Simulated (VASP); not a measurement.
Given:

```
Se
1.0
    2.18500    -3.78453     0.00000
    2.18500     3.78453     0.00000
    0.00000     0.00000     4.95000
Se
3
Cartesian
  0.61163   0.90152   3.30000
  3.38675   0.00000   0.00000
  0.49163  -0.85152   1.65000
```

Calculation: PBE GGA, VASP's PBE PAW potentials (set 64) (plane waves; VASP). Numerical set-up: 400 eV cut-off, 5×5×4 Γ-centred mesh, Gaussian smearing of 0.050 eV, potentials Se.

Energy and stress use the plane-wave basis of the starting cell.

Q: The ions, cell shape and volume are relaxed. Which structure does the run end with?

A: 
```
Se
1.0
    2.25879    -3.90605    -0.00151
    2.23631     3.89299    -0.00072
   -0.00479    -0.00068     5.04958
Se
3
Direct
  0.00743   0.23251   0.66669
  0.78663   0.79033   0.99990
  0.22679   0.01123   0.33342
```
Space group C2 (5), at a tolerance of 0.03 Å.

Q: How do energy and volume change from the first to the last step?

A: The energy (σ→0) changes by -14.8 meV/atom and the volume by +8.1 %, in 23 ionic steps.

The compound is Se in the trig structure. In the starting cell atoms are displaced from their ideal sites. This run relaxes it.
